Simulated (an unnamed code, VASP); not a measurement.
**Cross-check of Cu2Rh (Cu-Rh-Cu stack, (111) layers) between VASP and the unnamed code**

One calculation is typed for both programs; each brings its own data sets. How far apart do they land? The cell is taken from a series of runs on this material, whose earlier steps may have relaxed, scaled, displaced or heated it; both programs get it as it stands.

Main program and level: unnamed code; plane waves, with VASP 6.6.1 beside it; LDA.

### 1. Starting point

The cell holds 3 atoms: 2 Cu and 1 Rh. Cell: a = 2.534 Å, b = 2.534 Å, c = 32.576 Å, α = 90.0°, β = 90.0°, γ = 120.0°. It derives from Cu2Rh. Vacuum lies along c.

### 2. The unnamed code: zone-centre phonons, LDA

The unnamed code runs on its PAW soft_1 files.

Second derivatives magnify differences that forces hide, and they need a tight electronic threshold.

The input, input.yaml:

```yaml
crystal:
  lattice:
    - [2.5340658457, -2.7225e-06, 0.0]
    - [-1.2670305651, 2.1945667585, 0.0]
    - [0.0, 0.0, 32.5757230251]
  atoms:
    - { symbol: Cu, position: [0.0, 0.0, 0.1706540077] }
    - { symbol: Rh, position: [0.3333333333, 0.6666666667, 0.2361860086] }
    - { symbol: Cu, position: [0.6666666667, 0.3333333333, 0.3017180095] }
  periodic: [true, true, false]
kpoints:
  mp_grid: { grid: [8, 8, 1] }
hamiltonian:
  xc: lda
  pseudopotentials: { kind: paw, paw: { folder: soft_1 }, xc_functional: pbe }
scf:
  occupations: { method: methfessel_paxton, width: 0.2 }
output:
  eigenvalues: true
phonons:
  method: dfpt
  qmesh: [2, 2, 1]
  temperatures: { t_max: 1000, t_step: 50 }
  qpath:
    path:
      - [0.0, 0.0, 0.0]
      - [0.5, 0.0, 0.0]
      - [0.33333333, 0.33333333, 0.0]
      - [0.0, 0.0, 0.0]
    npoints: 10
```

Started as:

```sh
$ dft run input.yaml --threads 4 --pin off --max-ram 12288MiB --backend cpu --events-out ev --progress --plain --runs-dir out
```

Numbers of over 12 decimals in the logs are rounded to 6 here.

Output:

```text
Warning: crystal.symmetry: narrowed to the stabiliser of the run's FFT grids — unitary ops 12 → 6. A phonons.method: dfpt run fills in the rows of the dynamical matrix that it does not solve by its symmetry operations, which is exact only for operations that map its FFT grids onto themselves: filled in by any other, the frequencies could depend on the order in which like atoms are typed, or, by more than the grids' own error, on where the crystal sits among the grids' points. Excluded: 6 operations. The run can therefore solve more perturbations, solve them on more k-points, or both, and cost more. [rest of the remark cut]
Engine: dft, aarch64-unknown-linux-gnu
Pseudopotentials: kind: paw
Pseudopotential: Cu, paw, valence charge 19, recommended cutoff 420 eV (normal), soft_1/Cu.paw
Pseudopotential: Rh, paw, valence charge 17, recommended cutoff 420 eV (normal), soft_1/Rh.paw
Functional definition: SPW92
  exchange = slater_x
  correlation = pw_c
Crystal: 3 atoms, lattice volume = 181.159 Å³
Basis set: ecut = 420 eV, 3571 PW (Γ), exchange–correlation on 36×36×450 points (8 copies of the dense FFT grid, shifted against one another)
Bands: 33, of which v1, the nominal top of the filled ones, is band 28 counted from 1 (27 counted from 0)
Symmetry: 12 space group operations
k-points: 10 of 64 (irreducible under 6 space group operations, time reversal used)
Non-local potential: Cu, projectors of the file, l = 0: 3, l = 1: 2, l = 2: 3, l = 3: 1
Non-local potential: Rh, projectors of the file, l = 0: 3, l = 1: 2, l = 2: 2, l = 3: 1
PAW form: soft (Blöchl's): semilocal exchange-correlation on the pseudo side does not see the compensation charge
PAW frozen core: Cu, regenerated for the run's functional, and the local potential with it (the file was generated under x = pbe(κ = 0.804, μ = 0.219515), c = pbe(β = 0.066725))
PAW frozen core: Rh, regenerated for the run's functional, and the local potential with it (the file was generated under x = pbe(κ = 0.804, μ = 0.219515), c = pbe(β = 0.066725))
PAW one-centre angular grid: Cu, 590 points (default); XC on 64 Gauss nodes
PAW one-centre angular grid: Rh, 590 points (default); XC on 64 Gauss nodes
Initial density: superposition of atomic densities (neutral atoms: chi_scale 0, normalization atom)
Initial wavefunctions: pseudopotential atomic-orbital guess
Functional: x = slater, c = lda
SCF iter   1: F=—  HF=-19391.708164 eV  |F-HF|=—  |Δ(HF+E_count)|=         —  Δρ=1.52e-1  dr2=3.52e1  ethr=3.10e-3  ⟨swp⟩=14.6  Hψ=2527  notcnv=0
preconditioner: auto → LDOS  [metal: Δε(μ)=0.014 eV  Ē_g=7.034 eV  σ=0.200 eV  W_gap=0.06  n_scr=22 (ndim 8)  ℏωp=15.4 eV  f_vac=0.755  D(μ)=8.67/eV (n_scr^D=72)  β→1.0]
SCF iter   2: F=—  HF=-19394.612017 eV  |F-HF|=—  |Δ(HF+E_count)|=    2.90e0  S|Δr|=    0.00e0  Δρ=1.32e-1  dr2=3.14e1  ethr=3.10e-3  ⟨swp⟩=4.2  Hψ=1041  notcnv=0  defer=6
SCF iter   3: F=—  HF=-19392.347794 eV  |F-HF|=—  |Δ(HF+E_count)|=    2.26e0  S|Δr|=    0.00e0  Δρ=1.10e-1  dr2=3.07e1  ethr=3.10e-3  ⟨swp⟩=3.7  Hψ=860  notcnv=0  defer=8
SCF iter   4: F=—  HF=-19388.502314 eV  |F-HF|=—  |Δ(HF+E_count)|=    3.85e0  S|Δr|=    0.00e0  Δρ=2.12e-2  dr2=1.18e0  ethr=3.10e-3  ⟨swp⟩=3.5  Hψ=924  notcnv=0  defer=6
SCF iter   5: F=—  HF=-19388.447646 eV  |F-HF|=—  |Δ(HF+E_count)|=   5.47e-2  S|Δr|=    0.00e0  Δρ=7.65e-3  dr2=1.42e-1  ethr=2.14e-3  ⟨swp⟩=2.8  Hψ=608  notcnv=0  defer=7
SCF iter   6: F=—  HF=-19388.446278 eV  |F-HF|=—  |Δ(HF+E_count)|=   1.37e-3  S|Δr|=    0.00e0  Δρ=2.73e-3  dr2=1.46e-2  ethr=2.59e-4  ⟨swp⟩=2.9  Hψ=580  notcnv=0  defer=6
SCF iter   7: F=—  HF=-19388.446507 eV  |F-HF|=—  |Δ(HF+E_count)|=   2.30e-4  S|Δr|=    0.00e0  Δρ=1.71e-3  dr2=4.15e-3  ethr=2.66e-5  ⟨swp⟩=3.1  Hψ=649  notcnv=0  defer=6
SCF iter   8: F=—  HF=-19388.446879 eV  |F-HF|=—  |Δ(HF+E_count)|=   3.72e-4  S|Δr|=    0.00e0  Δρ=8.85e-4  dr2=3.26e-3  ethr=7.54e-6  ⟨swp⟩=3.1  Hψ=567  notcnv=0  defer=6
SCF iter   9: F=—  HF=-19388.446749 eV  |F-HF|=—  |Δ(HF+E_count)|=   1.30e-4  S|Δr|=    0.00e0  Δρ=1.10e-4  dr2=2.73e-5  ethr=5.94e-6  ⟨swp⟩=1.9  Hψ=418  notcnv=0  defer=6
SCF iter  10: F=—  HF=-19388.446772 eV  |F-HF|=—  |Δ(HF+E_count)|=   2.31e-5  S|Δr|=    0.00e0  Δρ=1.52e-4  dr2=2.74e-5  ethr=4.97e-8  ⟨swp⟩=4.0  Hψ=856  notcnv=0  defer=6
SCF iter  11: F=—  HF=-19388.446768 eV  |F-HF|=—  |Δ(HF+E_count)|=   4.76e-6  S|Δr|=    0.00e0  Δρ=7.97e-5  dr2=6.44e-6  ethr=4.97e-8  ⟨swp⟩=3.6  Hψ=768  notcnv=0  defer=6
SCF iter  12: F=—  HF=-19388.446780 eV  |F-HF|=—  |Δ(HF+E_count)|=   1.20e-5  S|Δr|=    0.00e0  Δρ=3.45e-5  dr2=1.15e-6  ethr=1.17e-8  ⟨swp⟩=3.0  Hψ=580  notcnv=0  defer=6
SCF iter  13: F=—  HF=-19388.446665 eV  |F-HF|=—  |Δ(HF+E_count)|=   1.14e-4  S|Δr|=    0.00e0  Δρ=6.28e-6  dr2=4.41e-8  ethr=2.09e-9  ⟨swp⟩=3.6  Hψ=765  notcnv=0  defer=7
SCF iter  14: F=—  HF=-19388.446665 eV  |F-HF|=—  |Δ(HF+E_count)|=   1.14e-8  S|Δr|=    0.00e0  Δρ=1.17e-6  dr2=2.64e-9  ethr=8.01e-11  ⟨swp⟩=3.7  Hψ=805  notcnv=0  defer=7
SCF iter  15: F=—  HF=-19388.446665 eV  |F-HF|=—  |Δ(HF+E_count)|=  2.95e-10  S|Δr|=    0.00e0  Δρ=1.88e-7  dr2=2.72e-11  ethr=4.80e-12  ⟨swp⟩=3.1  Hψ=647  notcnv=0  defer=7
SCF iter  16: F=—  HF=-19388.446665 eV  |F-HF|=—  |Δ(HF+E_count)|=   4.31e-9  S|Δr|=    0.00e0  Δρ=2.47e-7  dr2=7.94e-11  ethr=1.00e-12  ⟨swp⟩=20.2  Hψ=2869  notcnv=0
SCF iter  17: F=-19388.446665 eV  HF=-19388.446665 eV  |F-HF|=2.29e-10  |Δ(HF+E_count)|=  6.55e-11  S|Δr|=    0.00e0  Δρ=4.91e-8  dr2=5.43e-12  ethr=1.00e-12  ⟨swp⟩=8.9  Hψ=2139  notcnv=0
SCF 1 converged in 17 iterations: F = -19388.446665 eV  dr2 = 5.43e-12
  greatest PAW one-centre occupation: 1.000 electrons in one spin orbital (limit 2), on the Cu atom at site 2 (counted from 0), in its partial waves of l = 0
phonons: the bands overlap, so this run is a metal and interpolates without the dipole-dipole term. If the crystal is really an insulator or semiconductor, its LO-TO splitting is missing
NSCF: frozen V_eff on 10 k-points
WARN: eigensolver did not converge (k=9): 1 band(s) unlocked after 2 eigensolves, warm-restarted (20 sweeps on the last) at ethr=2.90e-12 eV (storage-precision floor; scheduled 1.00e-12 eV) (lowest unlocked band 32, counted from 0; max residual 1.14e-5 eV among the unlocked bands, 1.14e-5 eV over every band; other slots of this pass that fall short are told together in one closing line; warning suppressed until the next SCF loop or pass starts)
NSCF: frozen V_eff on 34 k-points
DFPT response loops at q = (0, 0, 0) (fractional): preconditioner auto → none (partly filled bands, converged f_vac=0.758); β = 0.50; Broyden in place of MSR1
NSCF: frozen V_eff on 68 k-points
DFPT response loops at q = (0, -0.5, 0) (fractional): mixed as the last ones told, above
SCF converged after 17 iterations
Stability not checked: this state was not tested for a lower state beside it, because cold or Methfessel-Paxton smearing, or corrected tetrahedra, fill the levels in a way that the test cannot read (fill_not_monotonic; see scf.lower_state_search)
Free energy (F): -19388.446665 eV
Harris-Foulkes:  -19388.446665 eV  (|F-HF|=2.29e-10)
Internal energy: -19388.432982 eV  (E = F + TS)
E sigma→0 (E₀):  -19388.443245 eV
Entropy (-TS):   -0.013683 eV (-4.561 meV/atom)
Fermi energy:    -5.568926 eV
--- Per-component energies (eV) ---
  E_band       = -2091.908875
  E_kinetic    = 1066.140933
  E_local      = -308960.008283  (includes V_loc(G=0)·N_el)
  E_nonlocal   = 2097.107181
  E_hartree    = 152960.797021
  E_xc         = -337.673852
  E_vxc        = -430.438367  (∫ρ·V_xc dr)
  E_paw        = -6976.356418  (= ΣΔE_a)
  E_vpaw       = -1786.305876  (= ΣTr[D̂ρ^β])
  E_aug_tail   = 0.001775  (compensation charges beyond the density's cutoff)
  E_ewald      = 140760.036856
  E_core_change = 1.521804  (= ΣΔE_core)
  E_smearing   = -0.013683  (= −TS)
  E_closure    = 0.000000  (closes the sum)
  Σ components = -19388.446665   (vs F -19388.446665, Δ=0.00e0)
--- Band table (eV; the first three rows and the last of 10) ---
  k-point 0: bands = [... 24 lower, -7.0639, -6.9907, -6.9907, -6.4678, -5.2490, -5.2490, -5.1024, -0.4185, ... 1 higher]
  k-point 1: bands = [... 24 lower, -7.2977, -7.1544, -6.9314, -6.1569, -5.6334, -5.3318, -3.4667, 0.0278, ... 1 higher]
  k-point 2: bands = [... 24 lower, -7.2485, -7.2149, -6.2271, -6.1806, -5.5192, -4.2137, -1.4014, 1.3395, ... 1 higher]
  k-point 9: bands = [... 24 lower, -6.6525, -6.5075, -5.6519, -1.4075, -0.6610, -0.2661, 0.9784, 2.9584, ... 1 higher]
--- Phonons (Γ-DFPT): 6 representative perturbations + reference (Σ response iterations 45) ---
  ASR residual: 1.378e-4 → 0.000e0 eV/Å²; symmetrization residual: 3.240e-5 eV/Å²
  The last average, over the group as it would stand without the narrowing to the FFT grids, took up to 5.920e-6 eV/Å² of the zone centre's force constants
  ASR residual per site (eV/Å²): 1.20e-5 1.38e-4 1.79e-5
  Γ frequencies (cm⁻¹): 0.00 0.00 0.00 70.77 70.77 99.14 99.14 156.22 217.95
--- Phonons (arbitrary-q DFPT): 2 irreducible q on the 2×2×1 mesh ---
  q = [0.0000, 0.0000, 0.0000] (star 1, of the zone-centre solve; hermiticity 3.26e-6, symmetrization 1.63e-6, taken by the last average 5.96e-7): -0.00 0.00 0.00 70.77 70.77 99.14 99.14 156.22 217.95
  q = [0.0000, -0.5000, 0.0000] (star 3, 9 solved perturbations in 267 linear systems a pass and spin channel, the states on 34 of 64 k-point pairs; hermiticity 5.67e-7, symmetrization 2.19e-7, taken by the last average 2.40e-7): 53.46 117.71 128.36 134.99 160.84 176.03 203.93 205.09 281.21
  sum rule: each row above includes the acoustic sum rule's correction from the zone centre's row sums; it moved no ω² by more than (0.60 cm⁻¹)²
  mesh force constants: q→R imaginary residual 1.51e-17; ASR residual 1.378e-4 → 0.000e0 eV/Å²; symmetrization residual 1.066e-14 eV/Å²
  interpolated dispersion: 31 rows × 9 modes
  density of states and harmonic sums: on the 28×28×1 q-mesh, interpolated from the force constants of a 2×2×1 supercell (no non-analytic term)
  largest difference from the sums on the solved wave vectors: F 1.43e-1 eV, S 2.03e-4 and C_V 6.03e-5 eV/K
  zero-point energy: 0.082331 eV/cell   skipped modes (ω ≤ 0): 8, of them read as no rigid motion or as one in doubt: 5 (4.592e-2 modes/cell left out, lowest -9.88 cm⁻¹)   left out of the sums: 5.53e-3 of the cell's modes: C_V's classical limit lies that fraction below 3 k_B per atom; for a crystal, a wire or a layer, F and S can be off by more, and a phonons.interpolated_qmesh denser along its periods is the remedy for the sampling
```

It took 1.9 min on 4 threads of Arm Neoverse V1, shared host; peak memory 0.9 GiB.

Reading the cycles: dr2 is the Hartree energy of the density residual (eV), the measure of convergence; HF is the Harris–Foulkes estimate of the energy, which meets the free energy F at convergence.

(Continued in part 2 of 2.)

[Lines on the potential files, build, host, timing and source positions are cut from VASP's logs without a mark.]

[Logs are printed without paths, hosts, clocks, repeated set-up lines and the standing remarks that a program may print on its own settings, such as how far it seeks lower states.]

[Hosts, paths, dates, database ids (printed as entryN), source tags and the programs' standing remarks are cut or masked in the printed files.]

[VASP runs that did not converge can be left out without a line of their own.]
